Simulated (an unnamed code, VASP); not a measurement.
**ReOs (Os-Re stack, (100) layers): VASP beside the unnamed code**

Aim: how closely do two programs agree when they are given the same cell, functional and k mesh? The cell is taken from a series of runs on this material, whose earlier steps may have relaxed, scaled, displaced or heated it; both programs get it as it stands.

Method: plane waves, with VASP 6.6.1 beside it; PBEsol, in the unnamed code.

## (1) The structure

The cell holds 2 atoms: 1 Os and 1 Re. Its edges and angles: a = 2.826 Å, b = 2.826 Å, c = 27.689 Å, α = 90.0°, β = 90.0°, γ = 90.0°. It derives from ReOs. Vacuum lies along c.

## (2) VASP: zone-centre phonons, PBEsol

Second derivatives magnify differences that forces hide, and they need a tight electronic threshold.

Lines of VASP's logs that name or quote its potential files are left out.

The input, INCAR:

```
SYSTEM = ReOs
PREC = Accurate
ENCUT = 600
EDIFF = 1E-08
NELM = 120
ISMEAR = 1
SIGMA = 0.2
LREAL = .FALSE.
ALGO = Normal
GGA = PS
NBANDS = 13
LASPH = .TRUE.
LORBIT = 11
LWAVE = .FALSE.
LCHARG = .FALSE.
ISIF = 2
IBRION = 8
GGA_COMPAT = .FALSE.
NELMDL = -8
KPAR = 2
```

The input, POSCAR:

```
ReOs
1.0
    2.8258898375      0.0000000000      0.0000000000
    0.0000000000      2.8258898375      0.0000000000
    0.0000000000      0.0000000000     27.6888403229
Os Re
1 1
Direct
    0.0000000000      0.0000000000      0.2076205383
    0.5000000000      0.5000000000      0.2598753860
```

The input, KPOINTS:

```
Automatic mesh
0
Gamma
6 6 1
0 0 0
```

PAW data sets: Os and Re (PBE family, release 64).

The run is started by

```
$ mpirun -np 2 vasp_std
```

Numbers of over 12 decimals in the logs are rounded to 6 here.

The program printed:

```text
[banner, memory and clock lines left out]
running    2 mpi-ranks, on    1 nodes
 distrk:  each k-point on    1 cores,    2 groups
 distr:  one band on    1 cores,    1 groups

 POSCAR found type information on POSCAR OsRe
 POSCAR found :  2 types and       2 ions
|                                                                             |
|               ----> ADVICE to this user running VASP <----                  |
|                                                                             |
|     You enforced a specific xc type in the INCAR file but a different       |
|     [... a line on the potential file left out ...]
|     I HOPE YOU KNOW WHAT YOU ARE DOING!                                     |
|                                                                             |

 LDA part: xc-table for (Slater+PW92), standard interpolation
 POSCAR, INCAR and KPOINTS ok, starting setup
 FFT: planning ... GRIDC
 FFT: planning ... GRID_SOFT
 FFT: planning ... GRID
 WAVECAR not read
 entering main loop
       N       E                     dE             d eps       ncg     rms          rms(c)
DAV:   1     0.750679831083E+02    0.75068E+02   -0.50337E+03   382   0.886E+02
DAV:   2    -0.130190031775E+02   -0.88087E+02   -0.81059E+02   408   0.195E+02
DAV:   3    -0.231111610982E+02   -0.10092E+02   -0.90713E+01   470   0.744E+01
DAV:   4    -0.235450084692E+02   -0.43385E+00   -0.42050E+00   354   0.144E+01
DAV:   5    -0.235683374442E+02   -0.23329E-01   -0.19051E-01   460   0.280E+00
DAV:   6    -0.235689544865E+02   -0.61704E-03   -0.61375E-03   380   0.318E-01
DAV:   7    -0.235689824590E+02   -0.27973E-04   -0.27966E-04   404   0.976E-02
DAV:   8    -0.235689839257E+02   -0.14666E-05   -0.14666E-05   416   0.211E-02    0.329E+01
DAV:   9    -0.223579534626E+02    0.12110E+01   -0.19753E+00   438   0.132E+01    0.148E+01
DAV:  10    -0.230008058688E+02   -0.64285E+00   -0.43686E+00   504   0.532E+01    0.790E+00
DAV:  11    -0.219837840464E+02    0.10170E+01   -0.17108E+00   486   0.326E+01    0.814E-01
DAV:  12    -0.219829146863E+02    0.86936E-03   -0.15956E-01   397   0.385E+00    0.364E-01
DAV:  13    -0.219796712708E+02    0.32434E-02   -0.13617E-02   403   0.211E+00    0.366E-01
DAV:  14    -0.219793499212E+02    0.32135E-03   -0.96100E-04   418   0.463E-01    0.173E-01
[...]
DAV:  24    -0.219793137378E+02   -0.20932E-05   -0.43177E-08   242   0.156E-03    0.711E-04
DAV:  25    -0.219793145089E+02   -0.77106E-06   -0.95342E-09   302   0.140E-03    0.482E-04
DAV:  26    -0.219793150661E+02   -0.55721E-06   -0.13636E-08   229   0.155E-03    0.259E-04
DAV:  27    -0.219793151635E+02   -0.97449E-07   -0.18313E-09   235   0.709E-04    0.270E-04
DAV:  28    -0.219793152814E+02   -0.11792E-06   -0.82249E-10   220   0.511E-04    0.124E-04
DAV:  29    -0.219793155052E+02   -0.22382E-06   -0.48217E-09   256   0.920E-04    0.245E-04
DAV:  30    -0.219793155369E+02   -0.31648E-07   -0.73627E-10   215   0.470E-04    0.659E-05
DAV:  31    -0.219793155415E+02   -0.46481E-08   -0.31764E-10   225   0.570E-04
   1 F= -.21979316E+02 E0= -.21975123E+02  d E =-.125789E-01
 Linear response reoptimize wavefunctions to high precision
DAV:   1    -0.219793155487E+02   -0.71889E-08   -0.44254E-10   231   0.265E-04
DAV:   2    -0.219793155486E+02    0.91859E-10   -0.19609E-11   235   0.266E-04
 Linear response DOF=           4
 Linear response progress:
  Degree of freedom:   1/  4
       N       E                     dE             d eps       ncg     rms          rms(c)
RMM:   1    -0.200721778224E+00   -0.20072E+00   -0.77434E-02   668   0.696E+00
RMM:   2    -0.201672210457E+00   -0.95043E-03   -0.54375E-03   651   0.193E+00    0.176E-01
RMM:   3    -0.201197377161E+00    0.47483E-03   -0.12031E-03   796   0.322E-01    0.107E-01
RMM:   4    -0.200776660625E+00    0.42072E-03   -0.73024E-04   805   0.199E-01    0.207E-02
RMM:   5    -0.200802144459E+00   -0.25484E-04   -0.20660E-05   707   0.563E-02    0.187E-02
RMM:   6    -0.200805583462E+00   -0.34390E-05   -0.16257E-06   702   0.283E-02    0.773E-03
RMM:   7    -0.200819739439E+00   -0.14156E-04   -0.60797E-06   817   0.184E-02    0.224E-03
RMM:   8    -0.200814475795E+00    0.52636E-05   -0.52280E-07   757   0.526E-03    0.641E-04
RMM:   9    -0.200811035604E+00    0.34402E-05   -0.55705E-08   880   0.163E-03    0.176E-04
RMM:  10    -0.200809056977E+00    0.19786E-05   -0.30562E-09   812   0.613E-04    0.599E-05
RMM:  11    -0.200808931369E+00    0.12561E-06    0.32644E-09   817   0.234E-04    0.344E-05
RMM:  12    -0.200808917808E+00    0.13561E-07   -0.49392E-09   858   0.108E-04    0.204E-05
RMM:  13    -0.200808931236E+00   -0.13428E-07   -0.13527E-08   892   0.575E-05    0.975E-06
RMM:  14    -0.200808921117E+00    0.10119E-07    0.17358E-08   813   0.667E-05    0.544E-06
RMM:  15    -0.200808941450E+00   -0.20334E-07   -0.27070E-08   902   0.384E-05    0.359E-06
RMM:  16    -0.200808934925E+00    0.65257E-08   -0.43760E-08   863   0.363E-05    0.127E-06
 first order change of Fermi-energy   0.85375E-01
 force on displaced ion       1 direction 1 : -16.939   0.000   0.576
 Linear response progress:
  Degree of freedom:   2/  4
       N       E                     dE             d eps       ncg     rms          rms(c)
RMM:   1    -0.239287092473E+00   -0.23929E+00   -0.13970E-02   321   0.262E+01
RMM:   2    -0.270263457146E+00   -0.30976E-01   -0.27150E-02   507   0.207E+00    0.514E-01
RMM:   3    -0.271141930373E+00   -0.87847E-03   -0.41073E-03   417   0.995E-01    0.660E-01
RMM:   4    -0.269803234513E+00    0.13387E-02   -0.67796E-04   454   0.291E-01    0.491E-01
RMM:   5    -0.270391052976E+00   -0.58782E-03   -0.96699E-04   544   0.295E-01    0.638E-02
RMM:   6    -0.270343919761E+00    0.47133E-04   -0.11119E-04   478   0.973E-02    0.258E-02
RMM:   7    -0.270234166611E+00    0.10975E-03   -0.31634E-05   510   0.539E-02    0.177E-02
RMM:   8    -0.270196467946E+00    0.37699E-04   -0.58961E-06   448   0.335E-02    0.428E-03
RMM:   9    -0.270211643882E+00   -0.15176E-04   -0.19843E-06   467   0.172E-02    0.259E-03
RMM:  10    -0.270223159597E+00   -0.11516E-04   -0.10294E-06   534   0.650E-03    0.152E-03
RMM:  11    -0.270235202571E+00   -0.12043E-04   -0.10192E-06   473   0.581E-03    0.674E-04
RMM:  12    -0.270239657006E+00   -0.44544E-05   -0.32817E-07   533   0.207E-03    0.800E-04
RMM:  13    -0.270244002104E+00   -0.43451E-05   -0.42387E-07   582   0.128E-03    0.310E-04
RMM:  14    -0.270245770436E+00   -0.17683E-05   -0.20923E-07   543   0.104E-03    0.113E-04
RMM:  15    -0.270245798124E+00   -0.27689E-07    0.20981E-07   509   0.728E-04    0.124E-04
RMM:  16    -0.270245467511E+00    0.33061E-06   -0.32907E-07   502   0.586E-04    0.797E-05
RMM:  17    -0.270245243248E+00    0.22426E-06    0.44532E-07   570   0.226E-04    0.364E-05
RMM:  18    -0.270245349019E+00   -0.10577E-06    0.15861E-07   498   0.197E-04    0.193E-05
RMM:  19    -0.270245472550E+00   -0.12353E-06   -0.80134E-08   561   0.106E-04    0.300E-05
RMM:  20    -0.270245515533E+00   -0.42982E-07   -0.51244E-08   476   0.105E-04    0.340E-06
RMM:  21    -0.270245514871E+00    0.66141E-09   -0.30239E-08   565   0.288E-05    0.272E-06
 first order change of Fermi-energy  -0.15839E+01
 force on displaced ion       1 direction 3 :   0.000   0.000 -10.847
 Linear response progress:
  Degree of freedom:   3/  4
       N       E                     dE             d eps       ncg     rms          rms(c)
RMM:   1    -0.815895313431E-01   -0.81590E-01   -0.61812E+00   421   0.164E+02
RMM:   2    -0.151403184170E+00   -0.69814E-01   -0.71382E-02   873   0.276E+00    0.166E-01
RMM:   3    -0.151531918050E+00   -0.12873E-03   -0.15545E-03   945   0.331E-01    0.108E-01
RMM:   4    -0.151131854961E+00    0.40006E-03   -0.72402E-04   928   0.252E-01    0.219E-02
RMM:   5    -0.151151970351E+00   -0.20115E-04   -0.21084E-05   853   0.596E-02    0.212E-02
RMM:   6    -0.151147710368E+00    0.42600E-05    0.69705E-06   870   0.270E-02    0.106E-02
RMM:   7    -0.151154839089E+00   -0.71287E-05   -0.54863E-06   910   0.298E-02    0.236E-03
RMM:   8    -0.151152080178E+00    0.27589E-05   -0.49888E-07   949   0.599E-03    0.754E-04
RMM:   9    -0.151148892147E+00    0.31880E-05    0.32394E-07  1025   0.173E-03    0.149E-04
RMM:  10    -0.151148125642E+00    0.76651E-06    0.33343E-08   985   0.477E-04    0.567E-05
RMM:  11    -0.151147905344E+00    0.22030E-06   -0.34215E-09  1038   0.166E-04    0.283E-05
RMM:  12    -0.151147880884E+00    0.24460E-07    0.76837E-07   996   0.102E-04    0.186E-05
RMM:  13    -0.151147868094E+00    0.12790E-07    0.14099E-07  1014   0.611E-05    0.877E-06
RMM:  14    -0.151147863376E+00    0.47184E-08   -0.18438E-07   903   0.706E-05    0.719E-06
RMM:  15    -0.151147877118E+00   -0.13742E-07   -0.78396E-08  1050   0.413E-05    0.229E-06
RMM:  16    -0.151147876562E+00    0.55576E-09   -0.44588E-08  1043   0.318E-05    0.157E-06
 first order change of Fermi-energy  -0.86700E-01
 force on displaced ion       2 direction 1 : -16.940   0.000   0.580
 Linear response progress:
  Degree of freedom:   4/  4
       N       E                     dE             d eps       ncg     rms          rms(c)
RMM:   1    -0.137938752753E+00   -0.13794E+00   -0.75549E+00   263   0.176E+02
RMM:   2    -0.209875961194E+00   -0.71937E-01   -0.73736E-02   562   0.254E+00    0.494E-01
RMM:   3    -0.210405005853E+00   -0.52904E-03   -0.20924E-03   526   0.423E-01    0.339E-01
RMM:   4    -0.212778569530E+00   -0.23736E-02   -0.34920E-03   552   0.947E-01    0.574E-01
RMM:   5    -0.211488821174E+00    0.12897E-02   -0.10576E-03   558   0.411E-01    0.187E-01
RMM:   6    -0.210733997743E+00    0.75482E-03   -0.35140E-04   479   0.330E-01    0.328E-02
RMM:   7    -0.210611218984E+00    0.12278E-03   -0.13641E-04   543   0.120E-01    0.422E-03
RMM:   8    -0.210631290889E+00   -0.20072E-04   -0.14268E-05   597   0.258E-02    0.595E-03
RMM:   9    -0.210650446088E+00   -0.19155E-04   -0.11974E-06   540   0.848E-03    0.214E-03
RMM:  10    -0.210665573429E+00   -0.15127E-04   -0.57239E-07   606   0.489E-03    0.114E-03
RMM:  11    -0.210681857165E+00   -0.16284E-04   -0.92907E-07   557   0.393E-03    0.646E-04
RMM:  12    -0.210691915281E+00   -0.10058E-04   -0.59512E-07   626   0.201E-03    0.444E-04
RMM:  13    -0.210691205292E+00    0.70999E-06   -0.15418E-07   534   0.194E-03    0.200E-04
RMM:  14    -0.210692134872E+00   -0.92958E-06   -0.13382E-07   606   0.923E-04    0.172E-04
RMM:  15    -0.210692440184E+00   -0.30531E-06   -0.14558E-07   583   0.480E-04    0.110E-04
RMM:  16    -0.210692853825E+00   -0.41364E-06   -0.13307E-07   563   0.469E-04    0.555E-05
RMM:  17    -0.210693245741E+00   -0.39192E-06   -0.21016E-07   601   0.257E-04    0.290E-05
RMM:  18    -0.210693300995E+00   -0.55254E-07    0.16532E-09   607   0.822E-05    0.178E-05
RMM:  19    -0.210693287526E+00    0.13470E-07    0.84707E-08   656   0.830E-05    0.776E-06
RMM:  20    -0.210693321311E+00   -0.33785E-07    0.84551E-08   605   0.411E-05    0.361E-06
RMM:  21    -0.210693329754E+00   -0.84428E-08    0.36420E-09   640   0.332E-05    0.207E-06
 first order change of Fermi-energy   0.15837E+01
 force on displaced ion       2 direction 3 :  -0.000   0.000 -10.846
 Linear response finished
```

OUTCAR, selected parts (step 2):

```text
ion  position               nearest neighbor table
   1  0.000  0.000  0.208-   2 2.47   2 2.47   2 2.47   2 2.47
   2  0.500  0.500  0.260-   1 2.47   1 2.47   1 2.47   1 2.47

  LATTYP: Found a simple tetragonal cell.
 ALAT       =     2.8258898375
 C/A-ratio  =     9.7982730804

 Subroutine GETGRP returns: Found  8 space group operations
 (whereof  8 operations were pure point group operations)

The static configuration has the point symmetry C_4v.

 Found     10 irreducible k-points:

   k-points           NKPTS =     10   k-points in BZ     NKDIM =     10   number of bands    NBANDS=     13

   dimension x,y,z NGX =    24 NGY =   24 NGZ =  224
   dimension x,y,z NGXF=    48 NGYF=   48 NGZF=  448

   ENCUT  =  600.0 eV  44.10 Ry    6.64 a.u.   5.64  5.64 55.30*2*pi/ulx,y,z

   NELECT =      15.0000    total number of electrons

 k-points in reciprocal lattice and weights: Automatic mesh
   0.00000000  0.00000000  0.00000000       0.028
   0.16666667  0.00000000  0.00000000       0.111
   0.33333333  0.00000000  0.00000000       0.111
   0.50000000  0.00000000  0.00000000       0.056
   0.16666667  0.16666667  0.00000000       0.111
   0.33333333  0.16666667  0.00000000       0.222
   0.50000000  0.16666667  0.00000000       0.111
   0.33333333  0.33333333  0.00000000       0.111
   0.50000000  0.33333333  0.00000000       0.111
   0.50000000  0.50000000  0.00000000       0.028

 average (electrostatic) potential at core
       1 -55.4232       2 -50.3571

  Total        0.3772123      0.3772123     -0.9474180      0.0000000      0.0000000      0.0000000
  in kB        2.7332614      2.7332614     -6.8649438      0.0000000      0.0000000      0.0000000
  external PRESSURE =      -0.4661403 kB  Pullay stress =       0.0000000 kB

  energy-cutoff  :      600.00
  volume of cell :      221.11
      direct lattice vectors                 reciprocal lattice vectors
     2.825889838  0.000000000  0.000000000     0.353870836  0.000000000  0.000000000
     0.000000000  2.825889838  0.000000000     0.000000000  0.353870836  0.000000000
     0.000000000  0.000000000 27.688840323     0.000000000  0.000000000  0.036115633

 POSITION                                       TOTAL-FORCE (eV/Angst)
 -----------------------------------------------------------------------------------
      0.00000      0.00000      5.74877         0.000000      0.000000      0.651012
      1.41294      1.41294      7.19565         0.000000     -0.000000     -0.651012
 -----------------------------------------------------------------------------------
    total drift:                                0.000000     -0.000000     -0.000034

 Eigenvectors and eigenvalues of the dynamical matrix
 ----------------------------------------------------

   1 f  =    6.633264 THz    41.678030 2PiTHz  221.261885 cm-1    27.432965 meV
             X         Y         Z           dx          dy          dz
      0.000000  0.000000  5.748772     0.000000   -0.703327   -0.000000
      1.412945  1.412945  7.195648     0.000000    0.710867    0.000000

   2 f  =    6.633264 THz    41.678030 2PiTHz  221.261885 cm-1    27.432965 meV
             X         Y         Z           dx          dy          dz
      0.000000  0.000000  5.748772    -0.703327    0.000000    0.000000
      1.412945  1.412945  7.195648     0.710867   -0.000000    0.000000

   3 f  =    5.307925 THz    33.350674 2PiTHz  177.053309 cm-1    21.951803 meV
             X         Y         Z           dx          dy          dz
      0.000000  0.000000  5.748772     0.000000    0.000000   -0.703366
      1.412945  1.412945  7.195648     0.000000    0.000000    0.710828

   4 f/i=    0.000147 THz     0.000922 2PiTHz    0.004895 cm-1     0.000607 meV
             X         Y         Z           dx          dy          dz
      0.000000  0.000000  5.748772     0.000000   -0.000000    0.710828
      1.412945  1.412945  7.195648     0.000000    0.000000    0.703366

   5 f/i=    0.000183 THz     0.001153 2PiTHz    0.006119 cm-1     0.000759 meV
             X         Y         Z           dx          dy          dz
      0.000000  0.000000  5.748772    -0.709564   -0.043014   -0.000000
      1.412945  1.412945  7.195648    -0.702038   -0.042557    0.000000

   6 f/i=    0.000183 THz     0.001153 2PiTHz    0.006119 cm-1     0.000759 meV
             X         Y         Z           dx          dy          dz
      0.000000  0.000000  5.748772     0.043014   -0.709564   -0.000000
      1.412945  1.412945  7.195648     0.042557   -0.702038    0.000000

 ELASTIC MODULI CONTR FROM IONIC RELAXATION (kBar)
 Direction    XX          YY          ZZ          XY          YZ          ZX
 --------------------------------------------------------------------------------
 XX        -616.9841   -616.9841   -332.0648      0.0000      0.0000      0.0000
 YY        -616.9841   -616.9841   -332.0648      0.0000      0.0000      0.0000
 ZZ        -332.0648   -332.0648   -178.7193      0.0000      0.0000      0.0000
 XY           0.0000      0.0000      0.0000      0.0000      0.0000      0.0000
 YZ           0.0000      0.0000      0.0000      0.0000   -199.8548      0.0000
 ZX           0.0000      0.0000      0.0000      0.0000      0.0000   -290.5393
 --------------------------------------------------------------------------------
```

This run has no spin polarisation. Its electron count is odd, so without a moment it is a metal by construction. The data set Re keeps the semicore shell frozen, which is cheaper and a little less accurate.

(Part 1 of 2 ends here.)

[Lines on the potential files, build, host, timing and source positions are cut from VASP's logs without a mark.]

[Logs are printed without paths, hosts, clocks, repeated set-up lines and the standing remarks that a program may print on its own settings, such as how far it seeks lower states.]

[Hosts, paths, dates, database ids (printed as entryN), source tags and the programs' standing remarks are cut or masked in the printed files.]

[VASP runs that did not converge can be left out without a line of their own.]
